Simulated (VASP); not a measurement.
# Sr4HfTi3O12 (Im-3m) in VASP: single point with LDA

Aim: the single point of Sr4HfTi3O12 with LDA.

Everything below comes from runs of VASP 6.6.1. Logs are shortened: lines on timing, memory, paths and dates and some standing lists are left out, and cuts for length are marked.

**1. The cell of the first run**

The structure is cubic, space group Im-3m (No. 229). The conventional cell has a = 7.819 Å, b = 7.819 Å, c = 7.819 Å, α = 90.00°, β = 90.00°, γ = 90.00°. Sr (site symmetry -3m) has 12 O at 2.76 to 2.77 Å and 6 Ti at 3.39 Å and 2 Hf at 3.39 Å within 3.6 Å. Ti (site symmetry 4/mmm) has 6 O at 1.90 to 1.95 Å within 2.5 Å. Within 2.7 Å of Hf (site symmetry m-3m) lie 6 O at 2.01 Å. Within 2.5 Å of O (site symmetry 4mm) lie 1 Ti at 1.90 Å and 1 Hf at 2.01 Å. O (site symmetry -4m2) has 2 Ti at 1.95 Å within 2.6 Å.

**2. Single point, LDA**

INCAR reads:

```
  ALGO = Normal
  EDIFF = 1E-6
  ENCUT = 520
  GGA = CA
  ISIF = 2
  ISMEAR = -1
  LASPH = T
  LCHARG = F
  LREAL = Auto
  LWAVE = F
  NBANDS = 95
  NELM = 80
  PREC = Accurate
  SIGMA = 0.02
```

KPOINTS reads:

```
k-points
0
Gamma
  4 4 4
```

POSCAR reads:

```
Sr4HfTi3O12
1.0
   -3.9097023590      3.9097023590      3.9097023590
    3.9097023590     -3.9097023590      3.9097023590
    3.9097023590      3.9097023590     -3.9097023590
Sr Ti Hf O
4 3 1 12
Direct
    0.5000000000      0.5000000000      0.5000000000
    0.0000000000      0.0000000000      0.5000000000
    0.0000000000      0.5000000000      0.0000000000
    0.5000000000      0.0000000000      0.0000000000
    0.0000000000      0.0000000000      0.0000000000
    0.5000000000      0.5000000000      0.0000000000
    0.5000000000      0.0000000000      0.5000000000
    0.0000000000      0.5000000000      0.5000000000
    0.0000000000      0.2426373207      0.2426373207
    0.5000000000      0.7500000000      0.2500000000
    0.5000000000      0.2500000000      0.7500000000
    0.0000000000      0.7573626793      0.7573626793
    0.2500000000      0.0000000000      0.2500000000
    0.7426373207      0.5000000000      0.2426373207
    0.7500000000      0.0000000000      0.7500000000
    0.2573626793      0.5000000000      0.7573626793
    0.2500000000      0.2500000000      0.0000000000
    0.7500000000      0.7500000000      0.0000000000
    0.7426373207      0.2426373207      0.5000000000
    0.2573626793      0.7573626793      0.5000000000
```

Potentials or basis: VASP PAW LDA potentials, release 64 (Sr_sv, Ti_sv, Hf_pv, O).

Command:

```
$ cat potpaw_LDA.64/Sr_sv/POTCAR potpaw_LDA.64/Ti_sv/POTCAR potpaw_LDA.64/Hf_pv/POTCAR potpaw_LDA.64/O/POTCAR > POTCAR
$ mpirun -np 1 vasp_std > vasp.out
```

OUTCAR:

```text
EDIFF = 1E-6
   ENCUT = 520
   GGA = CA
   ISIF = 2
   ISMEAR = -1
   LASPH = T
   LREAL = Auto
   NELM = 80
   PREC = Accurate

 ion  position               nearest neighbor table
   1  0.500  0.500  0.500-  10 2.76  11 2.76  15 2.76  18 2.76  17 2.76  13 2.76  14 2.77  19 2.77
                            20 2.77  12 2.77  16 2.77   9 2.77   5 3.39   6 3.39   6 3.39   7 3.39
   2  0.000  0.000  0.500-  11 2.76  13 2.76  15 2.76  17 2.76  18 2.76  10 2.76   9 2.77  19 2.77
                            20 2.77  12 2.77  14 2.77  16 2.77   5 3.39   5 3.39   6 3.39   8 3.39
   3  0.000  0.500  0.000-  10 2.76  13 2.76  17 2.76  18 2.76  15 2.76  11 2.76  12 2.77   9 2.77
                            20 2.77  19 2.77  14 2.77  16 2.77   5 3.39   8 3.39   6 3.39   5 3.39
   4  0.500  0.000  0.000-  10 2.76  11 2.76  13 2.76  15 2.76  17 2.76  18 2.76  14 2.77   9 2.77
                            19 2.77  20 2.77  16 2.77  12 2.77   5 3.39   7 3.39   6 3.39   6 3.39
   5  0.000  0.000  0.000-   9 1.90  12 1.90  13 1.95  15 1.95  17 1.95  18 1.95   3 3.39   4 3.39
                             1 3.39   2 3.39   2 3.39   3 3.39   4 3.39   1 3.39
   6  0.500  0.500  0.000-  14 1.90  16 1.90  10 1.95  11 1.95  17 1.95  18 1.95   3 3.39   4 3.39
                             1 3.39   2 3.39   1 3.39   4 3.39   3 3.39   2 3.39
   7  0.500  0.000  0.500-  19 1.90  20 1.90  13 1.95  15 1.95  10 1.95  11 1.95   3 3.39   4 3.39
                             1 3.39   2 3.39   4 3.39   1 3.39   2 3.39   3 3.39
   8  0.000  0.500  0.500-   9 2.01  12 2.01  14 2.01  16 2.01  19 2.01  20 2.01   3 3.39   4 3.39
                             1 3.39   2 3.39   3 3.39   2 3.39   1 3.39   4 3.39
   9  0.000  0.243  0.243-   5 1.90   8 2.01   3 2.77   1 2.77   2 2.77   4 2.77
  10  0.500  0.750  0.250-   6 1.95   7 1.95   4 2.76   1 2.76   2 2.76   3 2.76
  11  0.500  0.250  0.750-   6 1.95   7 1.95   4 2.76   1 2.76   3 2.76   2 2.76
  12  0.000  0.757  0.757-   5 1.90   8 2.01   4 2.77   2 2.77   3 2.77   1 2.77
  13  0.250  0.000  0.250-   5 1.95   7 1.95   4 2.76   1 2.76   2 2.76   3 2.76
  14  0.743  0.500  0.243-   6 1.90   8 2.01   3 2.77   1 2.77   2 2.77   4 2.77
  15  0.750  0.000  0.750-   5 1.95   7 1.95   4 2.76   2 2.76   3 2.76   1 2.76
  16  0.257  0.500  0.757-   6 1.90   8 2.01   4 2.77   1 2.77   3 2.77   2 2.77
  17  0.250  0.250  0.000-   5 1.95   6 1.95   4 2.76   1 2.76   3 2.76   2 2.76
  18  0.750  0.750  0.000-   5 1.95   6 1.95   4 2.76   2 2.76   3 2.76   1 2.76
  19  0.743  0.243  0.500-   7 1.90   8 2.01   3 2.77   1 2.77   2 2.77   4 2.77
  20  0.257  0.757  0.500-   7 1.90   8 2.01   4 2.77   1 2.77   2 2.77   3 2.77

  LATTYP: Found a body centered cubic cell.
 ALAT       =     7.8194047180

  Lattice vectors:

 A1 = (  -3.9097023590,   3.9097023590,   3.9097023590)
 A2 = (   3.9097023590,  -3.9097023590,   3.9097023590)
 A3 = (   3.9097023590,   3.9097023590,  -3.9097023590)

Analysis of symmetry for initial positions (statically):
=====================================================================
 Subroutine PRICEL returns:
 Original cell was already a primitive cell.

 Routine SETGRP: Setting up the symmetry group for a
 body centered cubic supercell.

 Subroutine GETGRP returns: Found 48 space group operations
 (whereof 16 operations were pure point group operations)
 out of a pool of 48 trial point group operations.

The static configuration has the point symmetry D_4h.
 The point group associated with its full space group is O_h .

Analysis of symmetry for dynamics (positions and initial velocities):
=====================================================================
 Subroutine PRICEL returns:
 Original cell was already a primitive cell.

 Routine SETGRP: Setting up the symmetry group for a
 body centered cubic supercell.

 Subroutine GETGRP returns: Found 48 space group operations
 (whereof 16 operations were pure point group operations)
 out of a pool of 48 trial point group operations.

The dynamic configuration has the point symmetry D_4h.
 The point group associated with its full space group is O_h .

 Subroutine INISYM returns: Found 48 space group operations
 (whereof 16 operations are pure point group operations),
 and found     1 'primitive' translations

----------------------------------------------------------------------------------------

                                     Primitive cell

  volume of cell :     239.0513

  direct lattice vectors                    reciprocal lattice vectors
    -3.909702359  3.909702359  3.909702359     0.000000000  0.127886973  0.127886973
     3.909702359 -3.909702359  3.909702359     0.127886973  0.000000000  0.127886973
[... 61 lines left out ...]
     0.000000000  0.031971743  0.031971743     0.250000000  0.000000000  0.000000000
     0.031971743  0.000000000  0.031971743     0.000000000  0.250000000  0.000000000
     0.031971743  0.031971743  0.000000000     0.000000000  0.000000000  0.250000000

  Length of vectors
     0.045214873  0.045214873  0.045214873

  Shift w.r.t. Gamma in fractional coordinates (k-lattice)
     0.000000000  0.000000000  0.000000000

 Subroutine IBZKPT returns following result:
 ===========================================

 Found      8 irreducible k-points:

 Following reciprocal coordinates:
            Coordinates               Weight
  0.000000  0.000000  0.000000      1.000000
  0.250000  0.000000  0.000000     12.000000
  0.500000  0.000000  0.000000      6.000000
  0.250000  0.250000  0.000000     24.000000
  0.250000  0.250000  0.250000      2.000000
 -0.250000  0.250000  0.250000      6.000000
  0.500000  0.500000  0.250000     12.000000
  0.500000  0.500000  0.500000      1.000000
   k-points           NKPTS =      8   k-points in BZ     NKDIM =      8   number of bands    NBANDS=     95
   number of dos      NEDOS =    301   number of ions     NIONS =     20
   total plane-waves  NPLWV = 125000
   dimension x,y,z NGX =    50 NGY =   50 NGZ =   50
   dimension x,y,z NGXF=   100 NGYF=  100 NGZF=  100
   ions per type =               4   3   1  12
   NGX,Y,Z   is equivalent  to a cutoff of  12.27, 12.27, 12.27 a.u.
   NGXF,Y,Z  is equivalent  to a cutoff of  24.55, 24.55, 24.55 a.u.
 SYSTEM =  unknown system
   PREC   = accura    normal or accurate (medium, high low for compatibility)
   ISTART =      0    job   : 0-new  1-cont  2-samecut
   ICHARG =      2    charge: 1-file 2-atom 10-const
   ISPIN  =      1    spin polarized calculation?
   LNONCOLLINEAR =      F non collinear calculations
   LSORBIT =      F    spin-orbit coupling
   LASPH  =      T    aspherical Exc in radial PAW
   ENCUT  =  520.0 eV  38.22 Ry    6.18 a.u.  12.59 12.59 12.59*2*pi/ulx,y,z
   NELM   =     80;   NELMIN=  2; NELMDL= -5     # of ELM steps
   EDIFF  = 0.1E-05   stopping-criterion for ELM
   LREAL  =      T    real-space projection
   EDIFFG = 0.1E-04   stopping-criterion for IOM
   NSW    =      0    number of steps for IOM
   IBRION =     -1    ionic relax: 0-MD 1-quasi-New 2-CG
   NFREE  =      0    steps in history (QN), initial steepest desc. (CG)
   ISIF   =      2    stress and relaxation
   ISYM   =      2    0-nonsym 1-usesym 2-fastsym
   POTIM  = 0.5000    time-step for ionic-motion
   TEBEG  =    0.0;   TEEND  =   0.0 temperature during run
   PSTRESS=    0.0 pullay stress
   NELECT =     158.0000    total number of electrons
   NUPDOWN=      -1.0000    fix difference up-down
   EMIN   =  10.00;   EMAX   =-10.00  energy-range for DOS
   EFERMI =   0.00;   METHOD = LEGACY
   ISMEAR =    -1;   SIGMA  =   0.02  broadening in eV -4-tet -1-fermi 0-gaus
   EFERMI_NEDOS =   21; number of points for ismear=-14 and -15
   IALGO  =     38    algorithm
   IMIX   =      4    mixing-type and parameters
     AMIX     =   0.40;   BMIX     =  1.00
     AMIX_MAG =   1.60;   BMIX_MAG =  1.00
  volume/ion in A,a.u.               =      11.95        80.66
  Fermi-wavevector in a.u.,A,eV,Ry     =   1.426035  2.694815 27.668476  2.033576
  Thomas-Fermi vector in A             =   2.546355
   LORBIT       =      0    0 simple, 1 ext, 2 COOP (PROOUT), +10 PAW based schemes
   GGA     = CA    functional components
   LHFCALC =     F    Hartree Fock is set to
   AEXX    =    0.0000 exact exchange contribution
   IVDW    =     0    specifies the selected vdW correction
   LEPSILON=     F    determine dielectric tensor
   LRPA    =     F    only Hartree local field effects (RPA)
 non-spin polarized calculation
  energy-cutoff  :      520.00
  volume of cell :      239.05
 maximum number of plane-waves:      6506
   NGX = 25   NGY = 25   NGZ = 25

 number of electron     158.0000004 magnetization

 Free energy of the ion-electron system (eV)
  ---------------------------------------------------
  ext. energy  EPLUGINS =         0.00000000
  ---------------------------------------------------
  free energy    TOTEN  =      -179.52957125 eV

  energy without entropy =     -179.52957125  energy(sigma->0) =     -179.52957125

 E-fermi :   4.3160     XC(G=0): -11.8270

 val. band max:        3.7322191327   @ k =   0.5000   0.5000   0.5000
 cond. band min:       5.8334610125   @ k =   0.0000   0.0000   0.0000
 fundamental gap:      2.1012418798
 Fermi energy:         4.3159533338

 k-point     1 :       0.0000    0.0000    0.0000
  band No.  band energies     occupation
      1     -51.7991      2.00000
      2     -51.7967      2.00000
      3     -51.7967      2.00000
      4     -28.8333      2.00000
      5     -28.7885      2.00000
      6     -28.7885      2.00000
[... 741 lines left out ...]
     90       9.1131      0.00000
     91       9.1131      0.00000
 [bands above 91 left out]

------------------------ aborting loop because EDIFF is reached ----------------------------------------

  FORCE on cell =-STRESS in cart. coord.  units (eV):
  Direction    XX          YY          ZZ          XY          YZ          ZX
  --------------------------------------------------------------------------------------
  -------------------------------------------------------------------------------------
  Total        0.6636322      0.6636322      0.6636322     -0.0000000      0.0000000      0.0000000
  in kB        4.4478177      4.4478177      4.4478177     -0.0000000      0.0000000      0.0000000
  external PRESSURE =       4.4478177 kB  Pullay stress =       0.0000000 kB

 VOLUME and BASIS-vectors are now :
 -----------------------------------------------------------------------------
  energy-cutoff  :      520.00
  volume of cell :      239.05
      direct lattice vectors                 reciprocal lattice vectors
    -3.909702359  3.909702359  3.909702359     0.000000000  0.127886973  0.127886973
     3.909702359 -3.909702359  3.909702359     0.127886973  0.000000000  0.127886973
     3.909702359  3.909702359 -3.909702359     0.127886973  0.127886973  0.000000000

 POSITION                                       TOTAL-FORCE (eV/Angst)
 -----------------------------------------------------------------------------------
      1.95485      1.95485      1.95485         0.000000      0.000000     -0.000000
      1.95485      1.95485     -1.95485         0.000000      0.000000      0.000000
      1.95485     -1.95485      1.95485         0.000000      0.000000      0.000000
     -1.95485      1.95485      1.95485         0.000000      0.000000      0.000000
      0.00000      0.00000      0.00000         0.000000      0.000000     -0.000000
      0.00000      0.00000      3.90970         0.000000      0.000000      0.000000
[... 12 lines left out ...]
      0.00000      3.90970      1.89728        -0.000000     -0.000000      0.177321
      3.90970     -0.00000      2.01242        -0.000000     -0.000000     -0.177321
 -----------------------------------------------------------------------------------
    total drift:                                0.000000      0.000000     -0.000000

  FREE ENERGIE OF THE ION-ELECTRON SYSTEM (eV)
  ---------------------------------------------------
  free  energy   TOTEN  =      -179.5295712464 eV

  energy  without entropy=     -179.5295712464  energy(sigma->0) =     -179.52957125
```

It took 14 min on 1 thread of Intel Xeon Platinum 8259CL at 2.50GHz (Skylake/Cascade Lake), shared host; peak memory 0.36 GiB.

What came out:

```
Free energy            : -179.5296 eV
Pressure               : 0.4 GPa
Largest force          : 0.177 eV/Å
Band gap on the k mesh : 2.10 eV (least direct gap 2.20 eV)
```

Forces on the atoms (eV/Å):
```
Sr   0.000  0.000  0.000
Sr   0.000  0.000  0.000
Sr   0.000  0.000  0.000
Sr   0.000  0.000  0.000
Ti   0.000  0.000  0.000
Ti   0.000  0.000  0.000
Ti   0.000  0.000  0.000
Hf   0.000  0.000  0.000
O    0.177  0.000  0.000
O    0.000  0.000  0.000
O    0.000  0.000  0.000
O   -0.177  0.000  0.000
O    0.000  0.000  0.000
O    0.000  0.177  0.000
O    0.000  0.000  0.000
O    0.000 -0.177  0.000
O    0.000  0.000  0.000
O    0.000  0.000  0.000
O    0.000  0.000  0.177
O    0.000  0.000 -0.177
```

Levels at points of the mesh, in eV from the valence-band top:
```
           k point  band 76  band 77  band 78  band 79  band 80  band 81  band 82  band 83
(0.00, 0.00, 0.00)    -0.33    -0.10    -0.10    -0.10     2.10     2.10     2.10     3.98
(0.50, 0.00, 0.00)    -0.68    -0.65    -0.63    -0.44     3.00     3.17     3.36     3.40
(0.50, 0.50, 0.50)    -0.64     0.00     0.00     0.00     2.34     2.34     2.34     3.97
```

Caveat: spin-orbit coupling is left out, which moves the levels of the heavy elements. A k mesh can miss the band edges.
